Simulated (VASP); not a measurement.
An input for Quantum ESPRESSO's pw.x (written as the equivalent of a VASP run, and not itself run):

```
&CONTROL
  calculation = 'scf'
  pseudo_dir = './pseudo'
  outdir = './out'
  tprnfor = .true.
  tstress = .true.
/
&SYSTEM
  ibrav = 0
  nat = 2
  ntyp = 2
  ecutwfc = 82.3
  occupations = 'smearing'
  smearing = 'methfessel-paxton'
  degauss = 0.00735
  input_dft = 'pbe'
/
&ELECTRONS
  conv_thr = 7.3e-09
  electron_maxstep = 100
/
ATOMIC_SPECIES
  Hg 200.592 Hg.upf
  Te 127.600 Te.upf
CELL_PARAMETERS angstrom
    -0.0000000    3.3269037    3.3269037
     3.3269037   -0.0000000    3.3269037
     3.3269037    3.3269037   -0.0000000
ATOMIC_POSITIONS crystal
  Hg   0.0000000  0.0000000  0.0000000
  Te   0.2537572  0.2537572  0.2462428
K_POINTS automatic
  10 10 10 0 0 0
```

**Question.** Translate this input to VASP (INCAR, KPOINTS, POSCAR, choice of POTCAR).

**Answer.** This is not unique; one that fits is 
KPOINTS:
```
K-points
0
G
  10 10 10
0 0 0
```

**POSCAR**
```
HgTe
1
   -0.0000000000     3.3269037268     3.3269037268
    3.3269037268    -0.0000000000     3.3269037268
    3.3269037268     3.3269037268    -0.0000000000
Hg Te
1 1
Direct
  0.0000000000   0.0000000000   0.0000000000
  0.2537572473   0.2537572473   0.2462427527
```

### INCAR
```
! general
SYSTEM   =  HgTe
PREC     =  Accurate
ENCUT    =  480
LREAL    =  .FALSE.
LASPH    =  .TRUE.

! electronic loop
EDIFF    =  1E-7
NELM     =  100
ALGO     =  Normal
LMAXMIX  =  6

! smearing
ISMEAR   =  1
SIGMA    =  0.1

! functional
GGA      =  PE

! ions
ISIF     =  2

! output
LWAVE    =  .FALSE.
LCHARG   =  .FALSE.
```

POTCAR, in this order: Hg Te (PBE.64 set). Program: vasp_std.

Limits of the translation: the potentials are each code's own (VASP's PAW set, PseudoDojo norm-conserving files in pw.x), so ENCUT and ecutwfc are chosen apart and not converted; conv_thr bounds pw.x's estimated SCF error, while EDIFF bounds the energy change between steps.

The compound is HgTe in the zinc blende structure. This cell was strained or had an atom moved on purpose.
